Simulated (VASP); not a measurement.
A convergence study with VASP on TiN (rock salt): one setting is varied, all else stays as given below, so the limit is that of these other settings.

```yaml
crystal:
  lattice:
    - [0.00000, 2.12000, 2.12000]
    - [2.12000, 0.00000, 2.12000]
    - [2.12000, 2.12000, 0.00000]
  atoms:
    - { symbol: Ti, position: [0.00000, 0.00000, 0.00000] }
    - { symbol: N, position: [0.50000, 0.50000, 0.50000] }
```

All values below come from LDA (Ceperley-Alder, Perdew-Zunger), VASP's LDA PAW potentials (set 64) (plane waves; VASP). The tightest run used: 700 eV cut-off, 13×13×13 Γ-centred mesh, first-order Methfessel-Paxton smearing of 0.10 eV, potentials Ti_sv N.

The settings run are NBANDS = 10; NBANDS = 11; NBANDS = 13; NBANDS = 17; NBANDS = 25; NBANDS = 41; NBANDS = 73; NBANDS = 137. From which on does the energy per atom stay within 0.001 eV/atom of the tightest run?

From NBANDS = 11 on: it is off by 0.0000 there and by no more than 0.001 in any finer run, while NBANDS = 10 is off by 0.0021.
```tsv
setting	E (eV/atom)	bands	difference judged (eV/atom)
NBANDS = 10	-10.8184	10	0.0021
NBANDS = 11	-10.8206	11	0.0000
NBANDS = 13	-10.8206	13	0.0000
NBANDS = 17	-10.8206	17	0.0000
NBANDS = 25	-10.8206	25	0.0000
NBANDS = 41	-10.8206	41	0.0000
NBANDS = 73	-10.8206	73	0.0000
NBANDS = 137	-10.8206	137	0.0000
```

VASP warned of too few bands at NBANDS = 10; NBANDS = 11.

Left out are rungs that failed or repeat a setting and relaxations that didn't move; long series are thinned to 24 rows.

The compound is TiN in the rock salt structure. The cell was not relaxed at this level. The electron count is odd and the run is not spin-polarised, which forces a metal. The warning at NBANDS = 10 and 11 means that the highest band is partly occupied at some k-point; at 11 this no longer changes the energy to the digits shown.
